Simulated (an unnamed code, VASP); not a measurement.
# Two plane-wave programs on LiSi2S4

```
Li Si S
1.0
     6.11022    0.00000    0.00000
     0.00000    6.11022    0.00000
     0.00000    0.00000    2.20000
Li Si S
1 2 4
Direct
  0.50000 0.50000 0.50000
  0.00000 0.50000 0.00000
  0.50000 0.00000 0.00000
  0.75000 0.75000 0.00000
  0.25000 0.25000 0.00000
  0.25000 0.75000 0.00000
  0.75000 0.25000 0.00000
```

Alike in both runs: task single point; functional PBE; k mesh 4 × 4 × 8; occupations gaussian, width 0.1 eV; no spin polarisation.

|  | VASP | unnamed code |
| --- | --- | --- |
| version | VASP 6.6.1 | unnamed code |
| potentials or method | VASP PAW PBE potentials, release 64 (Li_sv, Si, S) | scalar-relativistic, plane waves, PAW |
| plane-wave cutoff (eV) | 520 | 420 |
| valence electrons in the cell | 35 | 35 |

The unnamed code gave:

```
gap on the k mesh at the Fermi level (eV) : none
rms of the force components (eV/Å)        : 0.165
```

Task: Estimate VASP's values.

Result: gap on the k mesh at the Fermi level (eV): none; rms of the force components (eV/Å): 0.169.

Atom by atom the forces differ by 0.003 eV/Å (rms over components). A gap of «none» marks a metal or a gap that the smearing closes.

Time and hardware:

|  | VASP | unnamed code |
| --- | --- | --- |
| wall time | not given | 5 s |
| run on | 1 core | 1 thread |
| processor | Intel Xeon Platinum 8488C (Sapphire Rapids) | Arm Neoverse V1 |
| launch command | `mpirun -np 1 vasp_std > vasp.out` | `dft run input.yaml --threads 1 --pin off --max-ram 2048MiB --backend cpu --events-out ev --progress --plain --runs-dir out` |

Each time is that of a single run on a host shared with other jobs, which can slow it. A time includes anything else that the run computed. The unnamed code was a development build.
